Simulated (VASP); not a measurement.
# SrInH3 (Amm2) in VASP: single point with PBE+D3(BJ)

Aim: the single point of SrInH3 with PBE+D3(BJ).

Program: VASP 6.6.1. These are calculated values, not measurements. Logs are shortened: lines on timing, memory, paths and dates and some standing lists are left out, and cuts for length are marked.

**1. The cell of the first run**

Symmetry: Amm2, No. 38, orthorhombic system. The conventional cell has a = 4.598 Å, b = 6.502 Å, c = 6.502 Å, α = 90.00°, β = 90.00°, γ = 90.00°. Within 3.0 Å of Sr (site symmetry mm2) lie 6 H at 2.30 to 2.32 Å. In (site symmetry mm2) has 12 H at 2.93 to 3.58 Å and 8 Sr at 3.98 to 3.99 Å within 4.0 Å. Within 3.6 Å of H (site symmetry mm2) lie 2 Sr at 2.32 Å and 4 In at 2.93 to 3.58 Å and 8 H at 3.10 to 3.41 Å. H (site symmetry m) has 2 Sr at 2.30 to 2.32 Å and 8 H at 2.94 to 3.56 Å and 4 In at 3.09 to 3.42 Å within 3.6 Å.

**2. Single point, PBE+D3(BJ) (atoms displaced along a vibrational mode)**

File INCAR:

```
SYSTEM = SrInH3
PREC = Accurate ; ENCUT = 520
EDIFF = 1E-6 ; ISMEAR = 0
SIGMA = 0.02 ; LREAL = .FALSE.
LASPH = .TRUE. ; NELM = 60
ALGO = Normal ; ISIF = 2
LWAVE = .FALSE. ; LCHARG = .FALSE.
GGA = PE ; IVDW = 12
NBANDS = 21
```

File KPOINTS:

```
regular mesh
0
G
  8 8 8
  0 0 0
```

File POSCAR:

```
SrInH3
1.0
    4.5976916692      0.0000000000      0.0000000000
    0.0000000000      4.5976916692      0.0000000000
    0.0000000000      0.0000000000      4.5976916692
Sr In H
1 1 3
Direct
    0.5000000000      0.5000469699      0.5000469699
    0.0000000000      0.0008449857      0.0008449857
    0.0000000000      0.4507852666      0.4507852666
    0.5000000000      0.4507852666     -0.0019029443
    0.5000000000     -0.0019029443      0.4507852666
```

Potentials or basis: VASP PAW PBE potentials, release 64 (Sr_sv, In_d, H).

On the command line:

```
cat potpaw_PBE.64/Sr_sv/POTCAR potpaw_PBE.64/In_d/POTCAR potpaw_PBE.64/H/POTCAR > POTCAR
mpirun -np 1 vasp_std > vasp.out
```

OUTCAR:

```text
SYSTEM = SrInH3
   PREC = Accurate
   ENCUT = 520
   EDIFF = 1E-6
   ISMEAR = 0
   LREAL = .FALSE.
   LASPH = .TRUE.
   NELM = 60
   ISIF = 2
   GGA = PE
   IVDW = 12
 IVDW          = 12

 ion  position               nearest neighbor table
   1  0.500  0.500  0.500-   4 2.30   5 2.30   4 2.32   5 2.32   3 2.32   3 2.32   2 3.98   2 3.98
                             2 3.98   2 3.98   2 3.98   2 3.98   2 3.99   2 3.99
   2  0.000  0.001  0.001-   1 3.98   1 3.98   1 3.98   1 3.98   1 3.98   1 3.98   1 3.99   1 3.99

   3  0.000  0.451  0.451-   1 2.32   1 2.32
   4  0.500  0.451  0.998-   1 2.30   1 2.32
   5  0.500  0.998  0.451-   1 2.30   1 2.32

  LATTYP: Found a simple cubic cell.
 ALAT       =     4.5976916692

  Lattice vectors:

 A1 = (   4.5976916692,   0.0000000000,   0.0000000000)
 A2 = (   0.0000000000,   4.5976916692,   0.0000000000)
 A3 = (   0.0000000000,   0.0000000000,   4.5976916692)

Analysis of symmetry for initial positions (statically):
=====================================================================
 Subroutine PRICEL returns:
 Original cell was already a primitive cell.

 Routine SETGRP: Setting up the symmetry group for a
 simple cubic supercell.

 Subroutine GETGRP returns: Found  4 space group operations
 (whereof  4 operations were pure point group operations)
 out of a pool of 48 trial point group operations.

The static configuration has the point symmetry C_2v.

Analysis of symmetry for dynamics (positions and initial velocities):
=====================================================================
 Subroutine PRICEL returns:
 Original cell was already a primitive cell.

 Routine SETGRP: Setting up the symmetry group for a
 simple cubic supercell.

 Subroutine GETGRP returns: Found  4 space group operations
 (whereof  4 operations were pure point group operations)
 out of a pool of 48 trial point group operations.

The dynamic configuration has the point symmetry C_2v.

 Subroutine INISYM returns: Found  4 space group operations
 (whereof  4 operations are pure point group operations),
 and found     1 'primitive' translations

----------------------------------------------------------------------------------------

                                     Primitive cell

  volume of cell :      97.1895

  direct lattice vectors                    reciprocal lattice vectors
     4.597691669  0.000000000  0.000000000     0.217500448  0.000000000  0.000000000
     0.000000000  4.597691669  0.000000000     0.000000000  0.217500448  0.000000000
     0.000000000  0.000000000  4.597691669     0.000000000  0.000000000  0.217500448

  length of vectors
     4.597691669  4.597691669  4.597691669     0.217500448  0.217500448  0.217500448

  position of ions in fractional coordinates (direct lattice)
     0.500000000  0.500046970  0.500046970
     0.000000000  0.000844986  0.000844986
     0.000000000  0.450785267  0.450785267
     0.500000000  0.450785267  0.998097056
     0.500000000  0.998097056  0.450785267

  ion indices of the primitive-cell ions
   primitive index   ion index
                 1           1
                 2           2
                 3           3
                 4           4
                 5           5

----------------------------------------------------------------------------------------

 KPOINTS: regular mesh

Automatic generation of k-mesh.
 Grid dimensions read from file:
 generate k-points for:    8    8    8

 Generating k-lattice:

  Cartesian coordinates                     Fractional coordinates (reciprocal lattice)
     0.027187556  0.000000000  0.000000000     0.125000000  0.000000000  0.000000000
     0.000000000  0.027187556  0.000000000     0.000000000  0.125000000  0.000000000
     0.000000000  0.000000000  0.027187556     0.000000000  0.000000000  0.125000000

  Length of vectors
     0.027187556  0.027187556  0.027187556

  Shift w.r.t. Gamma in fractional coordinates (k-lattice)
     0.000000000  0.000000000  0.000000000

 Subroutine IBZKPT returns following result:
 ===========================================

 Found    105 irreducible k-points:

 Following reciprocal coordinates:
            Coordinates               Weight
  0.000000  0.000000  0.000000      1.000000
  0.125000  0.000000  0.000000      2.000000
  0.000000  0.125000  0.000000      4.000000
  0.250000  0.000000  0.000000      2.000000
  0.000000  0.250000  0.000000      4.000000
  0.375000  0.000000  0.000000      2.000000
[... 16 lines left out ...]
  0.125000  0.000000  0.500000      4.000000
  0.250000  0.250000  0.000000      8.000000
 [... further k-points ...]
   k-points           NKPTS =    105   k-points in BZ     NKDIM =    105   number of bands    NBANDS=     21
   number of dos      NEDOS =    301   number of ions     NIONS =      5
   total plane-waves  NPLWV =  46656
   dimension x,y,z NGX =    36 NGY =   36 NGZ =   36
   dimension x,y,z NGXF=    72 NGYF=   72 NGZF=   72
   ions per type =               1   1   3
   NGX,Y,Z   is equivalent  to a cutoff of  13.02, 13.02, 13.02 a.u.
   NGXF,Y,Z  is equivalent  to a cutoff of  26.03, 26.03, 26.03 a.u.
 SYSTEM =  SrInH3
   PREC   = accura    normal or accurate (medium, high low for compatibility)
   ISTART =      0    job   : 0-new  1-cont  2-samecut
   ICHARG =      2    charge: 1-file 2-atom 10-const
   ISPIN  =      1    spin polarized calculation?
   LNONCOLLINEAR =      F non collinear calculations
   LSORBIT =      F    spin-orbit coupling
   LASPH  =      T    aspherical Exc in radial PAW
   ENCUT  =  520.0 eV  38.22 Ry    6.18 a.u.   8.55  8.55  8.55*2*pi/ulx,y,z
   NELM   =     60;   NELMIN=  2; NELMDL= -5     # of ELM steps
   EDIFF  = 0.1E-05   stopping-criterion for ELM
   LREAL  =      F    real-space projection
   EDIFFG = 0.1E-04   stopping-criterion for IOM
   NSW    =      0    number of steps for IOM
   IBRION =     -1    ionic relax: 0-MD 1-quasi-New 2-CG
   NFREE  =      0    steps in history (QN), initial steepest desc. (CG)
   ISIF   =      2    stress and relaxation
   ISYM   =      2    0-nonsym 1-usesym 2-fastsym
   POTIM  = 0.5000    time-step for ionic-motion
   TEBEG  =    0.0;   TEEND  =   0.0 temperature during run
   PSTRESS=    0.0 pullay stress
   NELECT =      26.0000    total number of electrons
   NUPDOWN=      -1.0000    fix difference up-down
   EMIN   =  10.00;   EMAX   =-10.00  energy-range for DOS
   EFERMI =   0.00;   METHOD = LEGACY
   ISMEAR =     0;   SIGMA  =   0.02  broadening in eV -4-tet -1-fermi 0-gaus
   EFERMI_NEDOS =   21; number of points for ismear=-14 and -15
   IALGO  =     38    algorithm
   IMIX   =      4    mixing-type and parameters
     AMIX     =   0.40;   BMIX     =  1.00
     AMIX_MAG =   1.60;   BMIX_MAG =  1.00
  volume/ion in A,a.u.               =      19.44       131.17
  Fermi-wavevector in a.u.,A,eV,Ry     =   1.054855  1.993387 15.139462  1.112719
  Thomas-Fermi vector in A             =   2.190031
   LORBIT       =      0    0 simple, 1 ext, 2 COOP (PROOUT), +10 PAW based schemes
   GGA     = PE    functional components
   LHFCALC =     F    Hartree Fock is set to
   AEXX    =    0.0000 exact exchange contribution
   IVDW    =    12    specifies the selected vdW correction
   LEPSILON=     F    determine dielectric tensor
   LRPA    =     F    only Hartree local field effects (RPA)
 non-spin polarized calculation
 Gauss-broadening in eV      SIGMA  =   0.02
  energy-cutoff  :      520.00
  volume of cell :       97.19
 maximum number of plane-waves:      2657
 NGX is ok and might be reduce to    36
   NGX = 17   NGY = 17   NGZ = 17

 number of electron      25.9999989 magnetization

 Free energy of the ion-electron system (eV)
  ---------------------------------------------------
  ext. energy  EPLUGINS =         0.00000000
  ---------------------------------------------------
  free energy    TOTEN  =       -14.10887980 eV

  energy without entropy =      -14.10887980  energy(sigma->0) =      -14.10887980

 E-fermi :   1.3400     XC(G=0):  -8.1314

 val. band max:        1.2535869777   @ k =   0.0000   0.5000   0.0000
 cond. band min:       1.4851840369   @ k =   0.5000   0.5000   0.5000
 fundamental gap:      0.2315970592
 Fermi energy:         1.3400188462

 k-point     1 :       0.0000    0.0000    0.0000
  band No.  band energies     occupation
      1     -32.4610      2.00000
      2     -14.5282      2.00000
      3     -14.5165      2.00000
      4     -14.5141      2.00000
      5     -13.0624      2.00000
      6     -13.0607      2.00000
[... 13 lines left out ...]
     20       9.5695      0.00000
     21       9.6456      0.00000

 k-point     2 :       0.1250    0.0000    0.0000
  band No.  band energies     occupation
      1     -32.4606      2.00000
      2     -14.5461      2.00000
      3     -14.5157      2.00000
      4     -14.5136      2.00000
      5     -13.0606      2.00000
      6     -13.0606      2.00000
[... 13 lines left out ...]
     20       8.9643      0.00000
     21       9.9006      0.00000

 k-point     3 :       0.0000    0.1250    0.0000
  band No.  band energies     occupation
      1     -32.4606      2.00000
      2     -14.5337      2.00000
      3     -14.5277      2.00000
      4     -14.5145      2.00000
      5     -13.0621      2.00000
      6     -13.0587      2.00000
[... 13 lines left out ...]
     20       8.9288      0.00000
     21       9.8373      0.00000

 k-point     4 :       0.2500    0.0000    0.0000
  band No.  band energies     occupation
      1     -32.4595      2.00000
      2     -14.5883      2.00000
      3     -14.5143      2.00000
      4     -14.5125      2.00000
      5     -13.0601      2.00000
      6     -13.0571      2.00000
[... 13 lines left out ...]
     20       8.1342      0.00000
     21       9.3636      0.00000

 k-point     5 :       0.0000    0.2500    0.0000
  band No.  band energies     occupation
      1     -32.4595      2.00000
      2     -14.5767      2.00000
      3     -14.5266      2.00000
      4     -14.5133      2.00000
      5     -13.0617      2.00000
      6     -13.0539      2.00000
[... 13 lines left out ...]
     20       8.0694      0.00000
     21       9.3100      0.00000

 k-point     6 :       0.3750    0.0000    0.0000
  band No.  band energies     occupation
      1     -32.4585      2.00000
      2     -14.6297      2.00000
      3     -14.5130      2.00000
      4     -14.5113      2.00000
      5     -13.0597      2.00000
      6     -13.0546      2.00000
[... 13 lines left out ...]
     20       7.7623      0.00000
     21       8.2173      0.00000

 k-point     7 :       0.0000    0.3750    0.0000
  band No.  band energies     occupation
      1     -32.4584      2.00000
      2     -14.6189      2.00000
      3     -14.5254      2.00000
      4     -14.5121      2.00000
      5     -13.0615      2.00000
      6     -13.0534      2.00000
[... 13 lines left out ...]
     20       7.7966      0.00000
     21       8.1429      0.00000
[... 291 lines left out ...]
      1     -32.4580      2.00000
      2     -14.6176      2.00000
      3     -14.5291      2.00000
      4     -14.5244      2.00000
      5     -13.0610      2.00000
      6     -13.0534      2.00000
[... 13 lines left out ...]
     20       8.0391      0.00000
     21       8.1010      0.00000

 k-point    21 :       0.5000    0.1250    0.0000
  band No.  band energies     occupation
      1     -32.4576      2.00000
      2     -14.6451      2.00000
      3     -14.5288      2.00000
      4     -14.5102      2.00000
      5     -13.0580      2.00000
      6     -13.0551      2.00000
[... 13 lines left out ...]
     20       7.8890      0.00000
     21       8.2042      0.00000

 k-point    22 :       0.0000    0.5000    0.1250
  band No.  band energies     occupation
      1     -32.4575      2.00000
      2     -14.6347      2.00000
      3     -14.5285      2.00000
      4     -14.5238      2.00000
      5     -13.0609      2.00000
      6     -13.0540      2.00000
[... 13 lines left out ...]
     20       7.9093      0.00000
     21       8.1408      0.00000

 k-point    23 :       0.1250    0.0000    0.5000
  band No.  band energies     occupation
      1     -32.4575      2.00000
      2     -14.6347      2.00000
      3     -14.5416      2.00000
      4     -14.5103      2.00000
      5     -13.0603      2.00000
      6     -13.0546      2.00000
[... 13 lines left out ...]
     20       7.8406      0.00000
     21       8.1912      0.00000

 k-point    24 :       0.2500    0.2500    0.0000
  band No.  band energies     occupation
      1     -32.4580      2.00000
      2     -14.5856      2.00000
      3     -14.5721      2.00000
      4     -14.5102      2.00000
      5     -13.0582      2.00000
      6     -13.0555      2.00000
[... 13 lines left out ...]
     20       8.1628      0.00000
     21       9.3029      0.00000

 [... further k-points ...]

------------------------ aborting loop because EDIFF is reached ----------------------------------------

 Edisp (eV)   -0.63275

 E8    (eV) :    -0.2912

  FORCE on cell =-STRESS in cart. coord.  units (eV):
  Direction    XX          YY          ZZ          XY          YZ          ZX
  --------------------------------------------------------------------------------------
  -------------------------------------------------------------------------------------
  Total      -0.54646    -0.23501    -0.23501     0.00000    -0.31089     0.00000
  in kB      -9.00848    -3.87423    -3.87423     0.00000    -5.12503     0.00000
  external pressure =       -5.59 kB  Pullay stress =        0.00 kB

 VOLUME and BASIS-vectors are now :
 -----------------------------------------------------------------------------
  energy-cutoff  :      520.00
  volume of cell :       97.19
      direct lattice vectors                 reciprocal lattice vectors
     4.597691669  0.000000000  0.000000000     0.217500448  0.000000000  0.000000000
     0.000000000  4.597691669  0.000000000     0.000000000  0.217500448  0.000000000
     0.000000000  0.000000000  4.597691669     0.000000000  0.000000000  0.217500448

 POSITION                                       TOTAL-FORCE (eV/Angst)
 -----------------------------------------------------------------------------------
      2.29885      2.29906      2.29906         0.000000     -0.014805     -0.014805
      0.00000      0.00388      0.00388         0.000000      0.351313      0.351313
      0.00000      2.07257      2.07257         0.000000     -0.161985     -0.161985
      2.29885      2.07257      4.58894         0.000000     -0.158005     -0.016519
      2.29885      4.58894      2.07257         0.000000     -0.016519     -0.158005
 -----------------------------------------------------------------------------------
    total drift:                                0.000000      0.000567      0.000568

  FREE ENERGIE OF THE ION-ELECTRON SYSTEM (eV)
  ---------------------------------------------------
  free  energy   TOTEN  =       -14.7416287636 eV

  energy  without entropy=      -14.7416287636  energy(sigma->0) =      -14.74162876
```

Run time: 96 s. Hardware: 1 thread of Intel Xeon 6975P-C (Granite Rapids), shared host; peak memory 0.38 GiB.

Results:

```
Free energy                : -14.7416 eV
Pressure                   : -0.6 GPa
Largest force              : 0.497 eV/Å
Band gap on the k mesh     : 0.23 eV (least direct gap 1.10 eV)
Dispersion energy per atom : -0.127 eV
```

Forces in eV/Å, atoms in the order of the input:
```
Sr   0.000 -0.015 -0.015
In   0.000  0.351  0.351
H    0.000 -0.162 -0.162
H    0.000 -0.158 -0.017
H    0.000 -0.017 -0.158
```

Stress tensor (GPa, compression positive):
```
-0.90  0.00  0.00
 0.00 -0.39 -0.51
 0.00 -0.51 -0.39
```

Caveat: the cell differs from its parent crystal (atoms displaced along a vibrational mode); spin-orbit coupling is left out, which moves the levels of the heavy elements.
